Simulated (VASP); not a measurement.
Method: HSEsol screened hybrid, VASP's PBE PAW potentials (set 64) (plane waves; VASP).

Input for VASP

POSCAR:
```
MgSe
1
    0.0000000000     2.6959229804     2.6959229804
    2.6959229804     0.0000000000     2.6959229804
    2.6959229804     2.6959229804     0.0000000000
Mg Se
1 1
Direct
  0.0000000000   0.0000000000   0.0000000000
  0.5000000000   0.5000000000   0.5000000000
```

**INCAR**
```
ISIF = 2   ! forces and stress, cell fixed
LASPH = .True.   ! aspherical one-centre terms
ISMEAR = 0   ! Gaussian
GGA = PS   ! PBEsol
EDIFF = 1E-6
PREC = Accurate
ALGO = Normal
LHFCALC = .True.
SIGMA = 0.05   ! width (eV)
LWAVE = .False.
ISYM = 3
LMAXMIX = 4   ! l cut-off of mixed one-centre charges
AEXX = 0.25
PRECFOCK = Fast
SYSTEM = MgSe
HFSCREEN = 0.2
LCHARG = .False.
NELM = 60   ! most electronic steps
LREAL = .False.
ENCUT = 520   ! plane-wave cut-off (eV)
```

KPOINTS:
```
Automatic mesh
0
Gamma
6 6 6
0 0 0
```

POTCAR, in this order: Mg Se (PBE.64 set). Program: vasp_std. Read from the step before: WAVECAR.

Output

**OSZICAR**
```
       N       E                     dE             d eps       ncg     rms          rms(c)
DAV:   1    -0.920687350604E+01   -0.92069E+01   -0.30663E-01   256   0.467E+00    0.145E+00
DAV:   2    -0.920817834790E+01   -0.13048E-02   -0.35886E-03   344   0.536E-01    0.941E-01
DAV:   3    -0.920767552901E+01    0.50282E-03   -0.12613E-04   328   0.105E-01    0.535E-01
DAV:   4    -0.920748551063E+01    0.19002E-03   -0.69728E-05   280   0.658E-02    0.299E-01
DAV:   5    -0.920741890394E+01    0.66607E-04   -0.26980E-05   264   0.405E-02    0.165E-01
DAV:   6    -0.920739482171E+01    0.24082E-04   -0.91526E-06   320   0.240E-02    0.898E-02
DAV:   7    -0.920738638316E+01    0.84385E-05   -0.30589E-06   280   0.139E-02    0.484E-02
DAV:   8    -0.920738338649E+01    0.29967E-05   -0.10806E-06   160   0.851E-03    0.259E-02
DAV:   9    -0.920738235694E+01    0.10295E-05   -0.44194E-07   152   0.587E-03    0.133E-02
DAV:  10    -0.920738198998E+01    0.36696E-06   -0.15559E-07   136   0.350E-03
   1 F= -.92073820E+01 E0= -.92073820E+01  d E =-.406287E-16
```

### OUTCAR
```
------------------------ aborting loop because EDIFF is reached ----------------------------------------
  FORCE on cell =-STRESS in cart. coord.  units (eV):
  Direction    XX          YY          ZZ          XY          YZ          ZX
  --------------------------------------------------------------------------------------
  Total        0.3074071      0.3074071      0.3074071      0.0000000      0.0000000     -0.0000000
  in kB       12.5681681     12.5681681     12.5681681      0.0000000      0.0000000     -0.0000000
  external PRESSURE =      12.5681681 kB  Pullay stress =       0.0000000 kB
  volume of cell :       39.19
      direct lattice vectors                 reciprocal lattice vectors
     0.000000000  2.695922980  2.695922980    -0.185465239  0.185465239  0.185465239
     2.695922980  0.000000000  2.695922980     0.185465239 -0.185465239  0.185465239
     2.695922980  2.695922980  0.000000000     0.185465239  0.185465239 -0.185465239
 POSITION                                       TOTAL-FORCE (eV/Angst)
 -----------------------------------------------------------------------------------
      0.00000      0.00000      0.00000         0.000000     -0.000000      0.000000
      2.69592      2.69592      2.69592        -0.000000      0.000000     -0.000000
 -----------------------------------------------------------------------------------
    total drift:                               -0.000040     -0.000059     -0.000059
  FREE ENERGIE OF THE ION-ELECTRON SYSTEM (eV)
  ---------------------------------------------------
  free  energy   TOTEN  =        -9.2073819900 eV

  energy  without entropy=       -9.2073819900  energy(sigma->0) =       -9.20738199

  exchange ACFDT corr.  =         0.00000000  see jH, gK, PRB 81, 115126
```
(Selected blocks of OUTCAR.)

The compound is MgSe in the rock salt structure. This cell is one point of a volume scan, at 0.94 of the reference volume. The cell's shape comes from a PBE relaxation.
